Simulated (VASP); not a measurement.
Computed with PBE GGA, VASP's PBE PAW potentials (set 64) (plane waves; VASP 6.6.1).

A VASP calculation is set up with these files.

**INCAR**
```
ALGO=Normal
GGA=PE   # PBE
NELM=100   # most electronic steps
PREC=Accurate
SIGMA=0.1   # width (eV)
ISIF=2   # forces and stress, cell fixed
LMAXMIX=6   # l cut-off of mixed one-centre charges
LWAVE=F
LASPH=T
ISMEAR=-1   # Fermi-Dirac
ENCUT=400
LREAL=F   # projection in real space or not
LCHARG=F
SYSTEM=WC
EDIFF=1E-6   # SCF stop (eV)
```

KPOINTS:
```
Automatic mesh
0
Gamma
3 3 3
0 0 0
```

### POSCAR
```
WC
1
    2.8442590000     0.0000000000     0.0000000000
   -1.4221290000     2.4632000000     0.0000000000
    0.0000000000     0.0000000000     2.7690220000
W C
1 1
Direct
  0.0000000000   0.0000000000   0.0000000000
  0.6666670000   0.3333330000   0.5000000000
```

POTCAR, in this order: W_sv C (PBE.64 set). Program: vasp_std.

The run wrote:

OUTCAR:
```
 ion  position               nearest neighbor table
   1  0.000  0.000  0.000-   2 2.15   2 2.15   2 2.15   2 2.15   2 2.15   2 2.15
   2  0.667  0.333  0.500-   1 2.15   1 2.15   1 2.15   1 2.15   1 2.15   1 2.15
  LATTYP: Found a hexagonal cell.
 ALAT       =     2.8442590000
 C/A-ratio  =     0.9735477676
 Subroutine PRICEL returns:
 Original cell was already a primitive cell.
 Subroutine GETGRP returns: Found 12 space group operations
The static configuration has the point symmetry D_3h.
The dynamic configuration has the point symmetry D_3h.
 Subroutine INISYM returns: Found 12 space group operations
 Subroutine IBZKPT returns following result:
 Found      6 irreducible k-points:

 Following reciprocal coordinates:
            Coordinates               Weight
  0.000000  0.000000  0.000000      1.000000
  0.333333 -0.000000  0.000000      6.000000
  0.333333  0.333333  0.000000      2.000000
  0.000000  0.000000  0.333333      2.000000
  0.333333 -0.000000  0.333333     12.000000
  0.333333  0.333333  0.333333      4.000000
   k-points           NKPTS =      6   k-points in BZ     NKDIM =      6   number of bands    NBANDS=     13
   number of dos      NEDOS =    301   number of ions     NIONS =      2
   total plane-waves  NPLWV =   7200
   dimension x,y,z NGX =    20 NGY =   20 NGZ =   18
   dimension x,y,z NGXF=    40 NGYF=   40 NGZF=   36
   ions per type =               1   1
   PREC   = accura    normal or accurate (medium, high low for compatibility)
   ISTART =      0    job   : 0-new  1-cont  2-samecut
   ICHARG =      2    charge: 1-file 2-atom 10-const
   ISPIN  =      1    spin polarized calculation?
   LNONCOLLINEAR =      F non collinear calculations
   LSORBIT =      F    spin-orbit coupling
   INIWAV =      1    electr: 0-lowe 1-rand  2-diag
   ENCUT  =  400.0 eV  29.40 Ry    5.42 a.u.   4.64  4.64  4.52*2*pi/ulx,y,z
   NELM   =    100;   NELMIN=  2; NELMDL= -5     # of ELM steps
   EDIFF  = 0.1E-05   stopping-criterion for ELM
   LREAL  =      F    real-space projection
   NLSPLINE    = F    spline interpolate recip. space projectors
   LMAXMIX     =    6 max onsite mixed and CHGCAR
   VOSKOWN=      0    Vosko Wilk Nusair interpolation
   EDIFFG = 0.1E-04   stopping-criterion for IOM
   NSW    =      0    number of steps for IOM
   NBLOCK =      1;   KBLOCK =      1    inner block; outer block
   IBRION =     -1    ionic relax: 0-MD 1-quasi-New 2-CG
   NFREE  =      0    steps in history (QN), initial steepest desc. (CG)
   ISIF   =      2    stress and relaxation
   ISYM   =      2    0-nonsym 1-usesym 2-fastsym
   TEIN   =    0.0    initial temperature
   TEBEG  =    0.0;   TEEND  =   0.0 temperature during run
   SMASS  =  -3.00    Nose mass-parameter (am)
   PSTRESS=    0.0 pullay stress
   NELECT =      18.0000    total number of electrons
   EFERMI =   0.00;   METHOD = LEGACY
   ISMEAR =    -1;   SIGMA  =   0.10  broadening in eV -4-tet -1-fermi 0-gaus
   IALGO  =     38    algorithm
   LDIAG  =      T    sub-space diagonalisation (order eigenvalues)
   IMIX   =      4    mixing-type and parameters
     AMIX     =   0.40;   BMIX     =  1.00
     AMIX_MAG =   1.60;   BMIX_MAG =  1.00
     AMIN     =   0.10
   GGA     = PE    functional components
   VOSKOWN =     0    Vosko Wilk Nusair interpolation
   LHFCALC =     F    Hartree Fock is set to
   LHFONE  =     F    Hartree Fock one center treatment
   AEXX    =    0.0000 exact exchange contribution
   IVDW    =     0    specifies the selected vdW correction
   LEPSILON=     F    determine dielectric tensor
   LRPA    =     F    only Hartree local field effects (RPA)
  energy-cutoff  :      400.00
  volume of cell :       19.40
      direct lattice vectors                 reciprocal lattice vectors
     2.844259000  0.000000000  0.000000000     0.351585422  0.202987912  0.000000000
...
```

File OSZICAR:
```
       N       E                     dE             d eps       ncg     rms          rms(c)
DAV:   1     0.984202132741E+02    0.98420E+02   -0.82471E+03   156   0.131E+03
DAV:   2    -0.218690376743E+02   -0.12029E+03   -0.11849E+03   186   0.359E+02
DAV:   3    -0.249531282854E+02   -0.30841E+01   -0.30608E+01   191   0.542E+01
DAV:   4    -0.249753696644E+02   -0.22241E-01   -0.22230E-01   171   0.490E+00
DAV:   5    -0.249755371034E+02   -0.16744E-03   -0.16744E-03   176   0.425E-01    0.370E+01
DAV:   6    -0.219842997591E+02    0.29912E+01   -0.81290E+00   166   0.310E+01    0.109E+01
DAV:   7    -0.219342690289E+02    0.50031E-01   -0.27937E-01   161   0.510E+00    0.718E+00
DAV:   8    -0.219073324345E+02    0.26937E-01   -0.39249E-02   171   0.204E+00    0.972E-01
DAV:   9    -0.219070576098E+02    0.27482E-03   -0.12800E-03   166   0.361E-01    0.123E-01
DAV:  10    -0.219070331624E+02    0.24447E-04   -0.15944E-04   176   0.174E-01    0.262E-02
DAV:  11    -0.219070312417E+02    0.19207E-05   -0.64983E-06   166   0.326E-02    0.618E-03
DAV:  12    -0.219070308051E+02    0.43662E-06   -0.14629E-06    78   0.121E-02
   1 F= -.21907031E+02 E0= -.21903431E+02  d E =-.720008E-02
```

OUTCAR:
```
------------------------ aborting loop because EDIFF is reached ----------------------------------------
  FORCE on cell =-STRESS in cart. coord.  units (eV):
  Direction    XX          YY          ZZ          XY          YZ          ZX
  --------------------------------------------------------------------------------------
  Total        5.5299609      5.5299584      5.1351274      0.0000011     -0.0000000      0.0000000
  in kB      456.7067400    456.7065364    424.0983490      0.0000927     -0.0000000      0.0000000
  external PRESSURE =     445.8372085 kB  Pullay stress =       0.0000000 kB
  volume of cell :       19.40
      direct lattice vectors                 reciprocal lattice vectors
     2.844259000  0.000000000  0.000000000     0.351585422  0.202987912  0.000000000
    -1.422129000  2.463200000  0.000000000     0.000000000  0.405975966  0.000000000
     0.000000000  0.000000000  2.769022000     0.000000000  0.000000000  0.361138337
 POSITION                                       TOTAL-FORCE (eV/Angst)
 -----------------------------------------------------------------------------------
      0.00000      0.00000      0.00000         0.000000     -0.000000      0.000000
      1.42213      0.82107      1.38451        -0.000000      0.000000      0.000000
 -----------------------------------------------------------------------------------
    total drift:                               -0.000326      0.000184     -0.000000
  FREE ENERGIE OF THE ION-ELECTRON SYSTEM (eV)
  ---------------------------------------------------
  free  energy   TOTEN  =       -21.9070308051 eV

  energy  without entropy=      -21.8998307224  energy(sigma->0) =      -21.90343076
```
(Selected blocks of OUTCAR.)

At this cut-off the stress carries a Pulay error, which pulls relaxed volumes low.

The structure is a computed database's WC entry (hexagonal, P-6m2) with its cell scaled down on purpose, so the large pressure comes mostly from this compression; how the phase stands against others isn't given here. The cell was not relaxed at this level. The k-mesh is coarse (spacing up to 0.85 per Å, 2π included), so the numbers may not be converged in it. The run is one of a series of settings (KPOINTS 3×3×3 Γ-centred mesh against the base run), some of them coarse on purpose.
